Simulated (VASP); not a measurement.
# ZrOs (Pm-3m) in VASP: a series of runs, part 2 of 2

VASP 6.6.1. The steps go on from the part before.

## 4. Relaxation of cell and atoms, PBEsol

This run uses another cell than the first one, of 17.12 Å³/atom.

File INCAR:

```
ALGO = Normal
EDIFF = 1E-6
EDIFFG = -0.01
ENCUT = 600
GGA = PS
IBRION = 2
ISIF = 3
ISMEAR = -1
LASPH = True
LCHARG = False
LREAL = False
LWAVE = False
NELM = 80
NSW = 80
PREC = Accurate
SIGMA = 0.05
```

File KPOINTS:

```
k-points
0
Gamma
  13 13 13
```

File POSCAR:

```
ZrOs
1.0
    3.2470436494      0.0000000000      0.0000000000
    0.0000000000      3.2470436494      0.0000000000
    0.0000000000      0.0000000000      3.2470436494
Zr Os
1 1
Direct
    0.0000000000      0.0000000000      0.0000000000
    0.5000000000      0.5000000000      0.5000000000
```

Potentials or basis: VASP PAW PBE potentials, release 64 (Zr_sv, Os).

On the command line:

```
$ cat potpaw_PBE.64/Zr_sv/POTCAR potpaw_PBE.64/Os/POTCAR > POTCAR
$ mpirun -np 1 vasp_std > vasp.out
```

OUTCAR:

```text
EDIFF = 1E-6
   EDIFFG = -0.01
   ENCUT = 600
   GGA = PS
   IBRION = 2
   ISIF = 3
   ISMEAR = -1
   LASPH = True
   LREAL = False
   NELM = 80
   NSW = 80
   PREC = Accurate

 ion  position               nearest neighbor table
   1  0.000  0.000  0.000-   2 2.81   2 2.81   2 2.81   2 2.81   2 2.81   2 2.81   2 2.81   2 2.81

   2  0.500  0.500  0.500-   1 2.81   1 2.81   1 2.81   1 2.81   1 2.81   1 2.81   1 2.81   1 2.81

  LATTYP: Found a simple cubic cell.
 ALAT       =     3.2470436494

  Lattice vectors:

 A1 = (   3.2470436494,   0.0000000000,   0.0000000000)
 A2 = (   0.0000000000,   3.2470436494,   0.0000000000)
 A3 = (   0.0000000000,   0.0000000000,   3.2470436494)

Analysis of symmetry for initial positions (statically):
=====================================================================
 Subroutine PRICEL returns:
 Original cell was already a primitive cell.

 Routine SETGRP: Setting up the symmetry group for a
 simple cubic supercell.

 Subroutine GETGRP returns: Found 48 space group operations
 (whereof 48 operations were pure point group operations)
 out of a pool of 48 trial point group operations.

The static configuration has the point symmetry O_h .

Analysis of symmetry for dynamics (positions and initial velocities):
=====================================================================
 Subroutine PRICEL returns:
 Original cell was already a primitive cell.

 Routine SETGRP: Setting up the symmetry group for a
 simple cubic supercell.

 Subroutine GETGRP returns: Found 48 space group operations
 (whereof 48 operations were pure point group operations)
 out of a pool of 48 trial point group operations.

The dynamic configuration has the point symmetry O_h .

 Subroutine INISYM returns: Found 48 space group operations
 (whereof 48 operations are pure point group operations),
 and found     1 'primitive' translations

----------------------------------------------------------------------------------------

                                     Primitive cell

  volume of cell :      34.2345

  direct lattice vectors                    reciprocal lattice vectors
     3.247043649  0.000000000  0.000000000     0.307972454  0.000000000  0.000000000
     0.000000000  3.247043649  0.000000000     0.000000000  0.307972454  0.000000000
     0.000000000  0.000000000  3.247043649     0.000000000  0.000000000  0.307972454

  length of vectors
     3.247043649  3.247043649  3.247043649     0.307972454  0.307972454  0.307972454

  position of ions in fractional coordinates (direct lattice)
     0.000000000  0.000000000  0.000000000
     0.500000000  0.500000000  0.500000000

  ion indices of the primitive-cell ions
   primitive index   ion index
                 1           1
                 2           2

----------------------------------------------------------------------------------------

 KPOINTS: k-points

Automatic generation of k-mesh.
 Grid dimensions read from file:
 generate k-points for:   13   13   13

 Generating k-lattice:

  Cartesian coordinates                     Fractional coordinates (reciprocal lattice)
     0.023690189  0.000000000  0.000000000     0.076923077  0.000000000  0.000000000
[... 47 lines left out ...]
   NGX,Y,Z   is equivalent  to a cutoff of  14.34, 14.34, 14.34 a.u.
   NGXF,Y,Z  is equivalent  to a cutoff of  28.67, 28.67, 28.67 a.u.
 SYSTEM =  unknown system
   PREC   = accura    normal or accurate (medium, high low for compatibility)
   ISTART =      0    job   : 0-new  1-cont  2-samecut
   ICHARG =      2    charge: 1-file 2-atom 10-const
   ISPIN  =      1    spin polarized calculation?
   LNONCOLLINEAR =      F non collinear calculations
   LSORBIT =      F    spin-orbit coupling
   LASPH  =      T    aspherical Exc in radial PAW
   ENCUT  =  600.0 eV  44.10 Ry    6.64 a.u.   6.49  6.49  6.49*2*pi/ulx,y,z
   NELM   =     80;   NELMIN=  2; NELMDL= -5     # of ELM steps
   EDIFF  = 0.1E-05   stopping-criterion for ELM
   LREAL  =      F    real-space projection
   EDIFFG = -.1E-01   stopping-criterion for IOM
   NSW    =     80    number of steps for IOM
   IBRION =      2    ionic relax: 0-MD 1-quasi-New 2-CG
   NFREE  =      1    steps in history (QN), initial steepest desc. (CG)
   ISIF   =      3    stress and relaxation
   ISYM   =      2    0-nonsym 1-usesym 2-fastsym
   POTIM  = 0.5000    time-step for ionic-motion
   TEBEG  =    0.0;   TEEND  =   0.0 temperature during run
   PSTRESS=    0.0 pullay stress
   NELECT =      20.0000    total number of electrons
   NUPDOWN=      -1.0000    fix difference up-down
   EMIN   =  10.00;   EMAX   =-10.00  energy-range for DOS
   EFERMI =   0.00;   METHOD = LEGACY
   ISMEAR =    -1;   SIGMA  =   0.05  broadening in eV -4-tet -1-fermi 0-gaus
   EFERMI_NEDOS =   21; number of points for ismear=-14 and -15
   IALGO  =     38    algorithm
   IMIX   =      4    mixing-type and parameters
     AMIX     =   0.40;   BMIX     =  1.00
     AMIX_MAG =   1.60;   BMIX_MAG =  1.00
  volume/ion in A,a.u.               =      17.12       115.51
  Fermi-wavevector in a.u.,A,eV,Ry     =   1.368559  2.586201 25.483064  1.872952
  Thomas-Fermi vector in A             =   2.494512
   LORBIT       =      0    0 simple, 1 ext, 2 COOP (PROOUT), +10 PAW based schemes
   GGA     = PS    functional components
   LHFCALC =     F    Hartree Fock is set to
   AEXX    =    0.0000 exact exchange contribution
   IVDW    =     0    specifies the selected vdW correction
   LEPSILON=     F    determine dielectric tensor
   LRPA    =     F    only Hartree local field effects (RPA)
 conjugate gradient relaxation of ions
 non-spin polarized calculation
  energy-cutoff  :      600.00
  volume of cell :       34.23
 maximum number of plane-waves:      1189
 NGX is ok and might be reduce to    28
   NGX = 13   NGY = 13   NGZ = 13

--------------------------------------- Ionic step        1  -------------------------------------------

 number of electron      20.0000000 magnetization

 Free energy of the ion-electron system (eV)
  ---------------------------------------------------
  ext. energy  EPLUGINS =         0.00000000
  ---------------------------------------------------
  free energy    TOTEN  =       -22.41632316 eV

  energy without entropy =      -22.41119476  energy(sigma->0) =      -22.41375896

------------------------ aborting loop because EDIFF is reached ----------------------------------------

  FORCE on cell =-STRESS in cart. coord.  units (eV):
  Direction    XX          YY          ZZ          XY          YZ          ZX
  --------------------------------------------------------------------------------------
  -------------------------------------------------------------------------------------
  Total        0.0387364      0.0387364      0.0387364      0.0000000      0.0000000     -0.0000000
  in kB        1.8128661      1.8128661      1.8128661      0.0000000      0.0000000     -0.0000000
  external PRESSURE =       1.8128661 kB  Pullay stress =       0.0000000 kB
[... 59 lines left out ...]
--------------------------------------- Ionic step        3  -------------------------------------------

 number of electron      20.0000000 magnetization

 Free energy of the ion-electron system (eV)
  ---------------------------------------------------
  ext. energy  EPLUGINS =         0.00000000
  ---------------------------------------------------
  free energy    TOTEN  =       -22.41633836 eV

  energy without entropy =      -22.41121556  energy(sigma->0) =      -22.41377696

 E-fermi :   9.8732     XC(G=0): -12.8371

 val. band max:        9.8486219153   @ k =   0.4615   0.4615   0.1538
 cond. band min:       9.9297396403   @ k =   0.4615   0.1538   0.0000
 fundamental gap:      0.0811177250
 Fermi energy:         9.8731706682

 k-point     1 :       0.0000    0.0000    0.0000
  band No.  band energies     occupation
      1     -38.7399      2.00000
      2     -16.6264      2.00000
      3     -16.6264      2.00000
      4     -16.6264      2.00000
      5       1.8104      2.00000
      6       4.5657      2.00000
      7       4.5657      2.00000
      8       8.2521      2.00000
      9       8.2521      2.00000
     10       8.2521      2.00000
     11      12.0304      0.00000
     12      12.0305      0.00000
     13      15.1736      0.00000
     14      15.1736      0.00000
[... 377 lines left out ...]
      1     -38.6703      2.00000
      2     -17.0396      2.00000
      3     -16.9239      2.00000
      4     -16.5712      2.00000
      5       4.3590      2.00000
      6       5.3508      2.00000
      7       6.8776      2.00000
      8       7.3967      2.00000
      9       7.7992      2.00000
     10       8.5645      2.00000
     11      10.7863      0.00000
     12      11.6574      0.00000
     13      12.3046      0.00000
     14      13.5831      0.00000

 [... further k-points ...]
[... 5 lines left out ...]
  --------------------------------------------------------------------------------------
  -------------------------------------------------------------------------------------
  Total       -0.0002806     -0.0002806     -0.0002806      0.0000000      0.0000000     -0.0000000
  in kB       -0.0131210     -0.0131210     -0.0131210      0.0000000      0.0000000     -0.0000000
  external PRESSURE =      -0.0131210 kB  Pullay stress =       0.0000000 kB
[... 17 lines left out ...]
  FREE ENERGIE OF THE ION-ELECTRON SYSTEM (eV)
  ---------------------------------------------------
  free  energy   TOTEN  =       -22.4163383565 eV

  energy  without entropy=      -22.4112155613  energy(sigma->0) =      -22.41377696

 reached required accuracy - stopping structural energy minimisation
```

OSZICAR:

```text
N       E                     dE             d eps       ncg     rms          rms(c)
DAV:   1     0.179054698375E+03    0.17905E+03   -0.11679E+04  2352   0.160E+03
DAV:   2    -0.123986890337E+02   -0.19145E+03   -0.18512E+03  2484   0.439E+02
DAV:   3    -0.230997119944E+02   -0.10701E+02   -0.10480E+02  3712   0.867E+01
[... 22 lines left out ...]
DAV:   3    -0.224163361946E+02    0.83494E-04   -0.60601E-04  3474   0.186E-01    0.394E-02
DAV:   4    -0.224163221281E+02    0.14067E-04   -0.14442E-04  3522   0.862E-02    0.284E-02
DAV:   5    -0.224163304489E+02   -0.83208E-05   -0.58415E-06  3102   0.170E-02    0.160E-02
DAV:   6    -0.224163383923E+02   -0.79435E-05   -0.12690E-05  3534   0.203E-02    0.282E-03
DAV:   7    -0.224163383565E+02    0.35855E-07   -0.21234E-07  1182   0.415E-03
   3 F= -.22416338E+02 E0= -.22413777E+02  d E =-.151974E-04
```

CONTCAR:

```text
ZrOs
   1.00000000000000
     3.2479206406062504    0.0000000000000000   -0.0000000000000000
     0.0000000000000000    3.2479206406062504    0.0000000000000000
     0.0000000000000000    0.0000000000000000    3.2479206406062504
  Zr              Os
     1     1
Direct
     0.0000000000000000    0.0000000000000000    0.0000000000000000
     0.5000000000000000    0.5000000000000000    0.5000000000000000

  0.00000000E+00  0.00000000E+00  0.00000000E+00
  0.00000000E+00  0.00000000E+00  0.00000000E+00
```

Wall time 47 s (1 thread of AMD EPYC 9R45 (Zen 5), shared host); peak memory 0.18 GiB.

Results:

```
Free energy                           : -22.4163 eV
Relaxed volume                        : 17.13 Å³/atom
Relaxed cell                          : a = 3.248 Å, b = 3.248 Å, c = 3.248 Å, α = 90.00°, β = 90.00°, γ = 90.00°
Space group after relaxing (to 0.1 Å) : Pm-3m (No. 221)
Energy gained by relaxing             : 0.0 meV/atom
Ionic steps                           : 3
Pressure after relaxing               : 0.0 GPa
Band gap on the k mesh                : zero (bands 10 and 11 overlap by 1.04 eV)
```

Final structure:
```cif
data_structure
_symmetry_space_group_name_H-M 'P 1'
_symmetry_Int_Tables_number 1
_cell_length_a 3.2479
_cell_length_b 3.2479
_cell_length_c 3.2479
_cell_angle_alpha 90.000
_cell_angle_beta 90.000
_cell_angle_gamma 90.000
_cell_volume 34.26
loop_
_atom_site_label
_atom_site_type_symbol
_atom_site_fract_x
_atom_site_fract_y
_atom_site_fract_z
_atom_site_occupancy
Zr1 Zr 0.00000 0.00000 0.00000 1
Os1 Os 0.50000 0.50000 0.50000 1
```

Levels at points of the mesh, in eV from the Fermi level:
| k point | band 8 | band 9 | band 10 | band 11 | band 12 | band 13 |
| --- | --- | --- | --- | --- | --- | --- |
| (0.00, 0.00, 0.00) | -1.62 | -1.62 | -1.62 | 2.16 | 2.16 | 5.30 |

Caveat: the PAW data sets were made with another functional, which shifts forces and pressure a little; spin-orbit coupling is left out, which moves the levels of the heavy elements.

## 5. Summary

| task | cell | cutoff (eV) | gap on the mesh (eV) | pressure (GPa) | relaxed volume (Å³/atom) |
| --- | --- | --- | --- | --- | --- |
| single point | a = 3.258 Å, 2 atoms | 520 | none | -2.1 | - |
| relaxation of cell and atoms | relaxed from a = 3.230 Å, 2 atoms | 600 | none | -0.1 | 17.13 |
| relaxation of cell and atoms | relaxed from a = 3.247 Å, 2 atoms | 600 | none | 0.0 | 17.13 |

Alike in all rows: level PBEsol; potentials or basis VASP PAW PBE potentials, release 64 (Zr_sv, Os); no spin polarisation; k mesh 13 × 13 × 13; smearing fermi-dirac 0.05 eV.

Caveats: the PAW data sets were made with another functional, which shifts forces and pressure a little; spin-orbit coupling is left out, which moves the levels of the heavy elements.

Total energies depend on the potentials used, so only differences within one code and one set of settings carry meaning.
